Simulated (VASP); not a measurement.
VASP runs on C (graphite) share one base input (LDA (Ceperley-Alder, Perdew-Zunger), plane waves, VASP's LDA PAW potentials (set 64)) and change the settings named in each case.

### INCAR
```
SYSTEM = C
PREC = Accurate; ENCUT = 700; LREAL = .FALSE.
LASPH = .TRUE.
EDIFF = 1E-7; NELM = 100; ALGO = Normal
ISMEAR = 1; SIGMA = 0.1
ISIF = 2
LWAVE = .FALSE.; LCHARG = .FALSE.
```

**POSCAR**
```
C
1
    1.2300000000    -2.1304220000     0.0000000000
    1.2300000000     2.1304220000     0.0000000000
    0.0000000000     0.0000000000     6.7100000000
C
4
Direct
  0.0000000000   0.0000000000   0.2500000000
  0.0000000000   0.0000000000   0.7500000000
  0.3333330000   0.6666670000   0.2500000000
  0.6666670000   0.3333330000   0.7500000000
```

**KPOINTS**
```
Automatic mesh
0
Gamma
12 12 4
0 0 0
```

POTCAR, in this order: C (LDA.64 set). Program: vasp_std.

```csv
change,P (GPa),electronic steps
base run,-5.04,12
"NBANDS = 9, NEDOS = 601",-5.04,35
"NBANDS = 10, NEDOS = 601",-5.04,12
"NBANDS = 12, NEDOS = 601",-5.04,12
"NBANDS = 16, NEDOS = 601",-5.05,12
"NBANDS = 24, NEDOS = 601",-5.06,12
"NBANDS = 40, NEDOS = 601",-5.04,13
"NBANDS = 72, NEDOS = 601",-5.04,12
"NBANDS = 136, NEDOS = 601",-5.04,12
```

The compound is C in the graphite structure. The cell was not relaxed at this level.
